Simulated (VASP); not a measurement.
An input for the unnamed code (written as the equivalent of a VASP run, and not itself run):

Unnamed-code input:
```yaml
crystal:
  lattice:
    - [1.7002672, 0.9816497, 6.6645872]
    - [-1.7002672, 0.9816497, 6.6645872]
    - [0.0000000, -1.9632995, 6.6645872]
  atoms:
    - { symbol: Zr, position: [0.0000742, 0.0000742, 0.0000742] }
    - { symbol: Cl, position: [0.4191270, 0.4191270, 0.4191270] }
    - { symbol: Cl, position: [0.2476918, 0.2476918, 0.2476918] }
kpoints:
  mp_grid: { grid: [7, 7, 7] }
hamiltonian:
  xc: r2scan
  pseudopotentials: { kind: paw }
scf:
  occupations: { method: gaussian, width: 0.05 }
  max_iter: 100
relax:
  max_steps: 60
  f_tol: 0.02
  cell: {}
output: { forces: true, stress: true, eigenvalues: true }
```

**Question.** Translate this input to VASP (INCAR, KPOINTS, POSCAR, choice of POTCAR).

**Answer.** This is not unique; one that fits is 
### INCAR
```
METAGGA = R2SCAN
ISMEAR = 0   ! Gaussian
EDIFF = 1E-6   ! SCF stop (eV)
SIGMA = 0.05   ! width (eV)
LREAL = .FALSE.   ! projection in real space or not
ISIF = 3   ! ions, shape and volume
SYSTEM = ZrCl2
LCHARG = .FALSE.
IBRION = 2
ENCUT = 400   ! plane-wave cut-off (eV)
NELM = 100
LASPH = .TRUE.   ! aspherical one-centre terms
PREC = Accurate
EDIFFG = -0.02
LWAVE = .FALSE.
LMIXTAU = .TRUE.
LMAXMIX = 4   ! l cut-off of mixed one-centre charges
ALGO = Normal
NSW = 60
```

KPOINTS:
```
kpoints
0
gamma
 7 7 7
```

File POSCAR:
```
ZrCl2
1
    1.7002672101     0.9816497464     6.6645871622
   -1.7002672101     0.9816497464     6.6645871622
    0.0000000000    -1.9632994928     6.6645871622
Zr Cl
1 2
Direct
  0.0000742439   0.0000742439   0.0000742439
  0.4191269883   0.4191269883   0.4191269883
  0.2476917680   0.2476917680   0.2476917680
```

POTCAR, in this order: Zr_sv Cl (PBE.64 set). Program: vasp_std.

Limits of the translation: each code has its own PAW files, so the cut-off isn't converted (ENCUT is set for VASP's; basis.ecutwfc is left out, and the unnamed code then takes the one that its files recommend); the unnamed code stops its SCF on the density residual and VASP on the energy change (EDIFF).

The structure comes from a computed database's ZrCl2 entry (R3m); how it stands against other phases isn't given here. It was relaxed first. The start is the result of an earlier pass.
